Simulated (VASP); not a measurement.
OSZICAR of a VASP run on ZrS$_{2}$ (1T layered):

**OSZICAR**
```
...
DAV:   1    -0.225577024867E+02    0.69244E-06   -0.60233E-06  1120   0.222E-02    0.348E-03
DAV:   2    -0.225577022457E+02    0.24106E-06   -0.62382E-07   584   0.735E-03
  15 F= -.22557702E+02 E0= -.22557702E+02  d E =-.402141E-04
       N       E                     dE             d eps       ncg     rms          rms(c)
DAV:   1    -0.225577906198E+02   -0.88133E-04   -0.27507E-03  1184   0.467E-01    0.966E-02
DAV:   2    -0.225577417986E+02    0.48821E-04   -0.16409E-04  1168   0.119E-01    0.326E-02
DAV:   3    -0.225577275869E+02    0.14212E-04   -0.59982E-05  1560   0.557E-02    0.101E-02
DAV:   4    -0.225577293725E+02   -0.17856E-05   -0.33263E-06  1424   0.107E-02    0.549E-03
DAV:   5    -0.225577310173E+02   -0.16448E-05   -0.22134E-06   968   0.759E-03    0.285E-03
DAV:   6    -0.225577315290E+02   -0.51169E-06   -0.27193E-07   600   0.376E-03
  16 F= -.22557732E+02 E0= -.22557732E+02  d E =-.292833E-04
       N       E                     dE             d eps       ncg     rms          rms(c)
DAV:   1    -0.225577330363E+02   -0.20191E-05   -0.53971E-05  1160   0.659E-02    0.134E-02
DAV:   2    -0.225577322250E+02    0.81132E-06   -0.30264E-06  1120   0.163E-02
  17 F= -.22557732E+02 E0= -.22557732E+02  d E =-.299793E-04
       N       E                     dE             d eps       ncg     rms          rms(c)
DAV:   1    -0.225577350213E+02   -0.19850E-05   -0.20030E-04  1184   0.126E-01    0.268E-02
DAV:   2    -0.225577308929E+02    0.41284E-05   -0.12526E-05  1176   0.329E-02    0.886E-03
DAV:   3    -0.225577297080E+02    0.11849E-05   -0.52982E-06  1512   0.161E-02    0.329E-03
DAV:   4    -0.225577300330E+02   -0.32500E-06   -0.20914E-07   568   0.312E-03
  18 F= -.22557730E+02 E0= -.22557730E+02  d E =-.277873E-04
       N       E                     dE             d eps       ncg     rms          rms(c)
DAV:   1    -0.225577331938E+02   -0.34859E-05   -0.64740E-05  1200   0.705E-02    0.150E-02
DAV:   2    -0.225577322064E+02    0.98746E-06   -0.39700E-06  1160   0.179E-02
  19 F= -.22557732E+02 E0= -.22557732E+02  d E =-.299607E-04
       N       E                     dE             d eps       ncg     rms          rms(c)
DAV:   1    -0.225577329180E+02    0.27584E-06   -0.13301E-05  1144   0.329E-02    0.738E-03
DAV:   2    -0.225577324301E+02    0.48787E-06   -0.90688E-07   560   0.890E-03
  20 F= -.22557732E+02 E0= -.22557732E+02  d E =-.301845E-04
       N       E                     dE             d eps       ncg     rms          rms(c)
DAV:   1    -0.225577324246E+02    0.49341E-06   -0.73958E-07   560   0.782E-03    0.189E-03
DAV:   2    -0.225577323439E+02    0.80690E-07   -0.20471E-07   560   0.383E-03
  21 F= -.22557732E+02 E0= -.22557732E+02  d E =-.300982E-04
       N       E                     dE             d eps       ncg     rms          rms(c)
DAV:   1    -0.225577517591E+02   -0.19335E-04   -0.66477E-04  1120   0.181E-01    0.214E-02
DAV:   2    -0.225577468444E+02    0.49147E-05   -0.41297E-05  1224   0.510E-02    0.107E-02
DAV:   3    -0.225577459303E+02    0.91419E-06   -0.28776E-06  1232   0.116E-02
  22 F= -.22557746E+02 E0= -.22557746E+02  d E =-.135864E-04
       N       E                     dE             d eps       ncg     rms          rms(c)
DAV:   1    -0.225578403651E+02   -0.93521E-04   -0.59629E-03  1120   0.540E-01    0.630E-02
DAV:   2    -0.225577928225E+02    0.47543E-04   -0.37418E-04  1232   0.153E-01    0.333E-02
DAV:   3    -0.225577829639E+02    0.98587E-05   -0.27220E-05  1720   0.350E-02    0.187E-02
DAV:   4    -0.225577807586E+02    0.22053E-05   -0.11077E-05  1648   0.194E-02    0.904E-03
DAV:   5    -0.225577804103E+02    0.34837E-06   -0.18615E-06   952   0.889E-03
  23 F= -.22557780E+02 E0= -.22557780E+02  d E =-.480664E-04
       N       E                     dE             d eps       ncg     rms          rms(c)
DAV:   1    -0.225580586310E+02   -0.27787E-03   -0.24165E-02  1120   0.109E+00    0.129E-01
DAV:   2    -0.225578785162E+02    0.18011E-03   -0.14987E-03  1232   0.307E-01    0.664E-02
DAV:   3    -0.225578379487E+02    0.40567E-04   -0.10194E-04  1696   0.688E-02    0.362E-02
DAV:   4    -0.225578290713E+02    0.88774E-05   -0.45663E-05  1712   0.398E-02    0.166E-02
DAV:   5    -0.225578290604E+02    0.10949E-07   -0.73215E-06  1760   0.161E-02
  24 F= -.22557829E+02 E0= -.22557829E+02  d E =-.967165E-04
       N       E                     dE             d eps       ncg     rms          rms(c)
DAV:   1    -0.225587702013E+02   -0.94113E-03   -0.96790E-02  1120   0.218E+00    0.261E-01
DAV:   2    -0.225580420671E+02    0.72813E-03   -0.60426E-03  1232   0.616E-01    0.134E-01
DAV:   3    -0.225578757233E+02    0.16634E-03   -0.40733E-04  1696   0.138E-01    0.736E-02
DAV:   4    -0.225578398766E+02    0.35847E-04   -0.18674E-04  1704   0.805E-02    0.335E-02
DAV:   5    -0.225578423057E+02   -0.24291E-05   -0.29311E-05  1784   0.321E-02    0.197E-02
DAV:   6    -0.225578425312E+02   -0.22554E-06   -0.49216E-06  1504   0.155E-02
  25 F= -.22557843E+02 E0= -.22557843E+02  d E =-.110187E-03
       N       E                     dE             d eps       ncg     rms          rms(c)
DAV:   1    -0.225578614066E+02   -0.19101E-04   -0.49915E-04  1120   0.186E-01    0.272E-02
DAV:   2    -0.225578530881E+02    0.83185E-05   -0.37325E-05  1216   0.540E-02    0.112E-02
DAV:   3    -0.225578514861E+02    0.16021E-05   -0.62968E-06  1504   0.175E-02    0.444E-03
DAV:   4    -0.225578513345E+02    0.15156E-06   -0.68948E-07   608   0.601E-03
  26 F= -.22557851E+02 E0= -.22557851E+02  d E =-.880326E-05
       N       E                     dE             d eps       ncg     rms          rms(c)
DAV:   1    -0.225579674438E+02   -0.11596E-03   -0.46411E-03  1120   0.563E-01    0.814E-02
DAV:   2    -0.225578905452E+02    0.76899E-04   -0.34512E-04  1192   0.164E-01    0.349E-02
DAV:   3    -0.225578733124E+02    0.17233E-04   -0.56188E-05  1608   0.521E-02    0.140E-02
DAV:   4    -0.225578727364E+02    0.57600E-06   -0.85767E-06  1696   0.171E-02
  27 F= -.22557873E+02 E0= -.22557873E+02  d E =-.302051E-04
       N       E                     dE             d eps       ncg     rms          rms(c)
DAV:   1    -0.225582772253E+02   -0.40391E-03   -0.18572E-02  1120   0.112E+00    0.162E-01
DAV:   2    -0.225579628401E+02    0.31439E-03   -0.13852E-03  1192   0.329E-01    0.697E-02
DAV:   3    -0.225578912150E+02    0.71625E-04   -0.23401E-04  1624   0.105E-01    0.287E-02
DAV:   4    -0.225578901678E+02    0.10473E-05   -0.32643E-05  1760   0.332E-02    0.178E-02
DAV:   5    -0.225578916219E+02   -0.14541E-05   -0.15496E-05  1888   0.223E-02    0.860E-03
DAV:   6    -0.225578911685E+02    0.45332E-06   -0.16773E-06   840   0.977E-03
  28 F= -.22557891E+02 E0= -.22557891E+02  d E =-.486373E-04
       N       E                     dE             d eps       ncg     rms          rms(c)
DAV:   1    -0.225578990224E+02   -0.74005E-05   -0.38183E-04  1120   0.161E-01    0.235E-02
DAV:   2    -0.225578927648E+02    0.62576E-05   -0.28918E-05  1216   0.473E-02    0.101E-02
DAV:   3    -0.225578915824E+02    0.11824E-05   -0.44166E-06  1328   0.148E-02    0.404E-03
DAV:   4    -0.225578914331E+02    0.14932E-06   -0.61639E-07   584   0.593E-03
  29 F= -.22557891E+02 E0= -.22557891E+02  d E =-.489018E-04
       N       E                     dE             d eps       ncg     rms          rms(c)
DAV:   1    -0.225579203295E+02   -0.28747E-04   -0.15047E-03  1120   0.321E-01    0.462E-02
DAV:   2    -0.225578956577E+02    0.24672E-04   -0.11054E-04  1200   0.927E-02    0.197E-02
DAV:   3    -0.225578903727E+02    0.52849E-05   -0.18086E-05  1624   0.295E-02    0.797E-03
DAV:   4    -0.225578900479E+02    0.32486E-06   -0.24368E-06   984   0.969E-03
  30 F= -.22557890E+02 E0= -.22557890E+02  d E =-.475166E-04
       N       E                     dE             d eps       ncg     rms          rms(c)
DAV:   1    -0.225580043432E+02   -0.11397E-03   -0.60648E-03  1120   0.643E-01    0.927E-02
DAV:   2    -0.225579025509E+02    0.10179E-03   -0.44971E-04  1192   0.187E-01    0.397E-02
DAV:   3    -0.225578798183E+02    0.22733E-04   -0.75556E-05  1624   0.599E-02    0.162E-02
DAV:   4    -0.225578792209E+02    0.59742E-06   -0.10697E-05  1744   0.190E-02    0.101E-02
DAV:   5    -0.225578791849E+02    0.36042E-07   -0.48611E-06  1632   0.126E-02
  31 F= -.22557879E+02 E0= -.22557879E+02  d E =-.366536E-04
       N       E                     dE             d eps       ncg     rms          rms(c)
DAV:   1    -0.225579648183E+02   -0.85597E-04   -0.36791E-03  1120   0.498E-01    0.738E-02
DAV:   2    -0.225579014657E+02    0.63353E-04   -0.27979E-04  1192   0.147E-01    0.316E-02
DAV:   3    -0.225578856593E+02    0.15806E-04   -0.45924E-05  1624   0.470E-02    0.123E-02
DAV:   4    -0.225578859035E+02   -0.24413E-06   -0.62565E-06  1640   0.147E-02
  32 F= -.22557886E+02 E0= -.22557886E+02  d E =-.433722E-04
       N       E                     dE             d eps       ncg     rms          rms(c)
DAV:   1    -0.225578911344E+02   -0.54750E-05   -0.12632E-04  1120   0.938E-02    0.120E-02
DAV:   2    -0.225578888646E+02    0.22698E-05   -0.83194E-06  1232   0.260E-02    0.506E-03
DAV:   3    -0.225578883831E+02    0.48142E-06   -0.18784E-06   824   0.939E-03
  33 F= -.22557888E+02 E0= -.22557888E+02  d E =-.458519E-04
```

### Question
Which electronic solver shows in the log?

### Answer
It is blocked Davidson (ALGO = Normal, or the opening steps of other solvers). The INCAR had ALGO = Normal.

### Question
Can the final energy be trusted as converged?

### Answer
Self-consistency was reached. It stopped with EDIFF = 1E-6, NELM = 100, NSW = 60 and EDIFFG = -0.01 after 33 ionic steps (PBEsol GGA, plane waves, VASP's PBE PAW potentials (set 64)). Without a dispersion term in the relaxation, distances and binding between the weakly bound layers, chains or molecules are unreliable, and so is what depends on them.

The compound is ZrS2 in the 1T layered structure. This run relaxes it. Symmetry was kept, so distortions that lower it aren't found.
